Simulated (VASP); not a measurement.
Relaxed, unreconstructed slabs of Mo (bcc). Calculation: PBEsol GGA, VASP's PBE PAW potentials (set 64) (plane waves; VASP 6.6.1).

Slab and bulk use different k-meshes, so the surface energy is good to a few per cent at best.

### Question
Order the faces (110) [5 atoms], (211) [7 atoms], (111) [10 atoms], (100) [6 atoms] by surface energy, lowest first.

### Answer
(110) [5 atoms] (3.09 J/m²), (211) [7 atoms] (3.24 J/m²), (111) [10 atoms] (3.34 J/m²), (100) [6 atoms] (3.49 J/m²)

### Question
And what are their work functions?

### Answer
(110) [5 atoms] 4.61 eV, (211) [7 atoms] 4.06 eV, (111) [10 atoms] 4.06 eV, (100) [6 atoms] 3.98 eV.

Runs of the series that failed, ran out of time, didn't relax or are held back are left out, and each face is given by its thickest slab.

The cell is a thin slab with vacuum, built from Mo (bcc).
